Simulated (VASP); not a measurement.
SiGe (distorted ordered alloy on diamond lattice): a LDA single-point calculation in VASP

INCAR

```
NSW = 0
NBANDS = 26
ENCUT = 520
PREC = Accurate
EDIFF = 1E-7
IBRION = -1
NELM = 120
ISIF = 2
LELF = .TRUE.
SIGMA = 0.02
LASPH = .TRUE.
LREAL = .FALSE.
LCHARG = .TRUE.
LWAVE = .FALSE.
GGA = CA
ISMEAR = -1
```

KPOINTS

```
KPOINTS created by Atomic Simulation Environment
0
Gamma
6 6 6
0 0 0
```

POSCAR

```
Si Ge
 1.0000000000000000
     1.9478000000000000    1.3778999999999999    6.4978999999999996
    -2.0785999999999998    1.3083000000000000    6.5502000000000002
    -0.1257000000000000   -2.1379000000000001    6.4272000000000000
 Si  Ge
   2   2
Cartesian
 -0.0609753899999999  0.1015134500000000  3.5324230900000000
 -0.1652037900000000  0.4436989199999999 15.8846609000000001
 -0.0997992699999999  0.3554699700000000 13.3850403600000014
  0.0031811200000001  0.1737380499999998  5.9838019199999994
```

VASP ran with the recommended LDA PAW datasets (36 valence electrons in the cell).

Command

```
mpirun -np 1 vasp_std
```

OSZICAR

```
N       E                     dE             d eps       ncg     rms          rms(c)
DAV:   1     0.262582169976E+03    0.26258E+03   -0.17713E+04  6784   0.281E+03
DAV:   2     0.207735500307E+02   -0.24181E+03   -0.23289E+03  5864   0.621E+02
DAV:   3    -0.205326482479E+02   -0.41306E+02   -0.40829E+02  7074   0.154E+02
DAV:   4    -0.222393525842E+02   -0.17067E+01   -0.17032E+01  7048   0.355E+01
DAV:   5    -0.222763936132E+02   -0.37041E-01   -0.37028E-01  7302   0.566E+00    0.549E+00
DAV:   6    -0.220181691692E+02    0.25822E+00   -0.11264E-01  7670   0.239E+00    0.320E+00
DAV:   7    -0.218917838050E+02    0.12639E+00   -0.21917E-01  6544   0.311E+00    0.239E-01
DAV:   8    -0.218930498154E+02   -0.12660E-02   -0.20069E-02  7988   0.269E+00    0.159E-01
DAV:   9    -0.218931471937E+02   -0.97378E-04   -0.97295E-04  8244   0.891E-01    0.121E-01
DAV:  10    -0.218931926426E+02   -0.45449E-04   -0.16301E-04  8970   0.188E-01    0.428E-02
DAV:  11    -0.218932045176E+02   -0.11875E-04   -0.49085E-05  6454   0.538E-02    0.790E-03
DAV:  12    -0.218932039145E+02    0.60303E-06   -0.22784E-06  9816   0.676E-02    0.340E-03
DAV:  13    -0.218932040174E+02   -0.10283E-06   -0.10345E-06  7156   0.502E-02    0.106E-03
DAV:  14    -0.218932040368E+02   -0.19389E-07   -0.43689E-07  6752   0.268E-02
   1 F= -.21893204E+02 E0= -.21893139E+02  d E =-.130821E-03
```

From OUTCAR

```
k-points           NKPTS =    112   k-points in BZ     NKDIM =    112   number of bands    NBANDS=     26

   NELECT =      36.0000    total number of electrons

   dimension x,y,z NGX =    54 NGY =   54 NGZ =   50
   dimension x,y,z NGXF=   108 NGYF=  108 NGZF=  100

  energy-cutoff  :      520.00
  volume of cell :       90.87
      direct lattice vectors                 reciprocal lattice vectors
     1.947800000  1.377900000  6.497900000     0.246634870  0.137953607  0.050711511
    -2.078600000  1.308300000  6.550200000    -0.250327078  0.146751281  0.043918573
    -0.125700000 -2.137900000  6.427200000     0.005769807 -0.289030836  0.059560344

 k-points in reciprocal lattice and weights: KPOINTS created by Atomic Simulation Env
   0.00000000  0.00000000  0.00000000       0.005
   0.16666667  0.00000000 -0.00000000       0.009
   0.33333333  0.00000000  0.00000000       0.009
   0.50000000  0.00000000  0.00000000       0.005
  -0.00000000  0.16666667 -0.00000000       0.009
   0.16666667  0.16666667 -0.00000000       0.009
   0.33333333  0.16666667 -0.00000000       0.009
   0.50000000  0.16666667  0.00000000       0.009
   ...

 E-fermi :   4.7885

 k-point     1 :       0.0000    0.0000    0.0000
  band No.  band energies     occupation
      1     -19.8731      2.00000
      2     -19.8396      2.00000
      3     -19.7903      2.00000
      4     -19.7828      2.00000
      5     -19.7300      2.00000
      6     -19.7211      2.00000
      7     -19.6354      2.00000
      8     -19.6278      2.00000
      9     -19.6143      2.00000
     10     -19.5824      2.00000
     11      -7.3573      2.00000
     12      -5.2585      2.00000
     13      -2.3228      2.00000
     14       2.8137      2.00000
     15       3.2870      2.00000
     16       4.6396      1.99883
     17       4.6748      1.99323
     18       4.7424      1.81923
     19       5.0076      0.00004
     20       5.3797      0.00000
     21       6.4178      0.00000
     22       7.2463      0.00000
     23       7.4780      0.00000
     24       7.9516      0.00000
     25       8.4177      0.00000
     26      11.1734      0.00000

 k-point     2 :       0.1667    0.0000   -0.0000
  band No.  band energies     occupation
      1     -19.8756      2.00000
      2     -19.8401      2.00000
      3     -19.7830      2.00000
      4     -19.7732      2.00000
      5     -19.7311      2.00000
      6     -19.7193      2.00000
      7     -19.6476      2.00000
      8     -19.6367      2.00000
      9     -19.6101      2.00000
     10     -19.5777      2.00000
     11      -7.0684      2.00000
     12      -5.0314      2.00000
     13      -2.2340      2.00000
     14       1.3552      2.00000
     15       2.2553      2.00000
     16       2.6943      2.00000
     17       3.9445      2.00000
     18       4.2084      2.00000
     19       5.9947      0.00000
     20       6.6249      0.00000
     21       7.4018      0.00000
     22       7.7435      0.00000
     23       8.2053      0.00000
     24       8.6387      0.00000
     25       9.2440      0.00000
     26      11.2889      0.00000

 k-point     3 :       0.3333    0.0000    0.0000
  band No.  band energies     occupation
      1     -19.8780      2.00000
      2     -19.8312      2.00000
      3     -19.7799      2.00000
      4     -19.7617      2.00000
      5     -19.7489      2.00000
      6     -19.6885      2.00000
      7     -19.6683      2.00000
      8     -19.6432      2.00000
      9     -19.6181      2.00000
     10     -19.5724      2.00000
     11      -6.2363      2.00000
     12      -4.5540      2.00000
     13      -2.4230      2.00000
     14      -0.3362      2.00000
     15       0.5358      2.00000
     16       2.2049      2.00000
     17       2.6325      2.00000
     18       3.2735      2.00000
     19       5.6589      0.00000
     20       6.8198      0.00000
     21       7.9551      0.00000
     22       9.3004      0.00000
     23       9.7194      0.00000
     24      10.2693      0.00000
     25      10.4999      0.00000
     26      10.6653      0.00000

 k-point     4 :       0.5000    0.0000    0.0000
  band No.  band energies     occupation
      1     -19.8784      2.00000
      2     -19.8135      2.00000
      3     -19.7910      2.00000
      4     -19.7776      2.00000
      5     -19.7368      2.00000
      6     -19.6816      2.00000
      7     -19.6545      2.00000
      8     -19.6488      2.00000
      9     -19.6351      2.00000
     10     -19.5707      2.00000
     11      -5.1227      2.00000
     12      -4.9901      2.00000
     13      -2.1161      2.00000
     14      -1.9252      2.00000
     15       1.2042      2.00000
     16       1.2458      2.00000
     17       2.0198      2.00000
     18       2.9605      2.00000
     19       5.4666      0.00000
     20       6.6570      0.00000
     21       8.7531      0.00000
     22       9.1067      0.00000
     23       9.6900      0.00000
     24       9.7812      0.00000
     25      10.8089      0.00000
     26      11.1051      0.00000

 k-point     5 :      -0.0000    0.1667   -0.0000
  band No.  band energies     occupation
      1     -19.8706      2.00000
      2     -19.8458      2.00000
      3     -19.7792      2.00000
      4     -19.7731      2.00000
      5     -19.7320      2.00000
      6     -19.7172      2.00000
      7     -19.6509      2.00000
      8     -19.6387      2.00000
      9     -19.6036      2.00000
     10     -19.5832      2.00000
     11      -7.0467      2.00000
     12      -4.9647      2.00000
     13      -2.2785      2.00000
     14       1.2231      2.00000
     15       2.2902      2.00000
     16       2.8021      2.00000
     17       3.8934      2.00000
     18       4.1913      2.00000
     19       5.9741      0.00000
     20       6.5593      0.00000
     21       7.3298      0.00000
     22       7.6733      0.00000
     23       8.0310      0.00000
     24       8.8226      0.00000
     25       9.0448      0.00000
     26      11.2215      0.00000

 k-point     6 :       0.1667    0.1667   -0.0000
  band No.  band energies     occupation
      1     -19.8738      2.00000
      2     -19.8405      2.00000
      3     -19.7828      2.00000
      4     -19.7720      2.00000
      5     -19.7302      2.00000
      6     -19.7204      2.00000
      7     -19.6427      2.00000
      8     -19.6403      2.00000
      9     -19.6116      2.00000
     10     -19.5801      2.00000
     11      -7.0446      2.00000
     12      -5.0642      2.00000
     13      -2.1341      2.00000
     14       1.4444      2.00000
     15       2.0228      2.00000
     16       2.4881      2.00000
     17       4.2330      2.00000
     18       4.5335      1.99999
     19       5.8448      0.00000
     20       6.0229      0.00000
     21       7.6307      0.00000
     22       8.0329      0.00000
     23       8.0966      0.00000
     24       8.7703      0.00000
     25       9.0730      0.00000
     26      10.1115      0.00000

 k-point     7 :       0.3333    0.1667   -0.0000
  band No.  band energies     occupation
      1     -19.8811      2.00000
      2     -19.8294      2.00000
      3     -19.7725      2.00000
      4     -19.7639      2.00000
      5     -19.7477      2.00000
      6     -19.7000      2.00000
      7     -19.6558      2.00000
      8     -19.6482      2.00000
      9     -19.6224      2.00000
     10     -19.5704      2.00000
     11      -6.4818      2.00000
     12      -4.7327      2.00000
     13      -2.1028      2.00000
     14       0.1462      2.00000
     15       0.8803      2.00000
     16       1.7083      2.00000
     17       2.5952      2.00000
     18       3.7891      2.00000
     19       6.9303      0.00000
     20       7.2616      0.00000
     21       7.9243      0.00000
     22       8.1262      0.00000
     23       8.5488      0.00000
     24       9.1642      0.00000
     25       9.7004      0.00000
     26      11.2668      0.00000

 k-point     8 :       0.5000    0.1667    0.0000
  band No.  band energies     occupation
      1     -19.8841      2.00000
      2     -19.8119      2.00000
      3     -19.7857      2.00000
      4     -19.7608      2.00000
      5     -19.7397      2.00000
      6     -19.6841      2.00000
      7     -19.6665      2.00000
      8     -19.6554      2.00000
      9     -19.6341      2.00000
     10     -19.5655      2.00000
     11      -5.4356      2.00000
     12      -4.5303      2.00000
     13      -2.4103      2.00000
     14      -1.4225      2.00000
     15       0.6431      2.00000
     16       1.1329      2.00000
     17       1.9862      2.00000
     18       2.5588      2.00000
     19       7.0550      0.00000
     20       7.3650      0.00000
     21       8.0143      0.00000
     22       8.6644      0.00000
     23       9.2933      0.00000
     24      10.0226      0.00000
     25      10.5669      0.00000
     26      11.4302      0.00000

 ...

  Total       -2.5675671     -3.5642063     -3.4007438     -1.9161638     -1.5258420      1.3285912
  in kB      -45.2687928    -62.8405466    -59.9585376    -33.7838967    -26.9021300     23.4244004
  external PRESSURE =     -56.0226257 kB  Pullay stress =       0.0000000 kB

 POSITION                                       TOTAL-FORCE (eV/Angst)
 -----------------------------------------------------------------------------------
     -0.06098      0.10151      3.53242         1.054684     -0.335907      0.709297
     -0.16520      0.44370     15.88466        -0.982624      0.324378     -0.971713
     -0.09980      0.35547     13.38504         0.330872      0.018064     -0.026613
      0.00318      0.17374      5.98380        -0.402932     -0.006535      0.289029
 -----------------------------------------------------------------------------------
    total drift:                               -0.000082     -0.000039     -0.001080

  FREE ENERGIE OF THE ION-ELECTRON SYSTEM (eV)
  ---------------------------------------------------
  free  energy   TOTEN  =       -21.8932040368 eV

  energy  without entropy=      -21.8930732159  energy(sigma->0) =      -21.89313863
```

| Property | Result |
| --- | --- |
| gap between bands v and c on the k mesh | 0.09 eV |
| least direct gap on the k mesh | 0.27 eV |
| pressure | -5.6 GPa |
| largest force | 1.42 eV/Å |

Band v is the last that the valence electrons fill when counted band by band, and c is the next.

The run took about 5.3 min on one core of a shared host (Intel Xeon 6975P-C) and held 0.43 GiB at most.
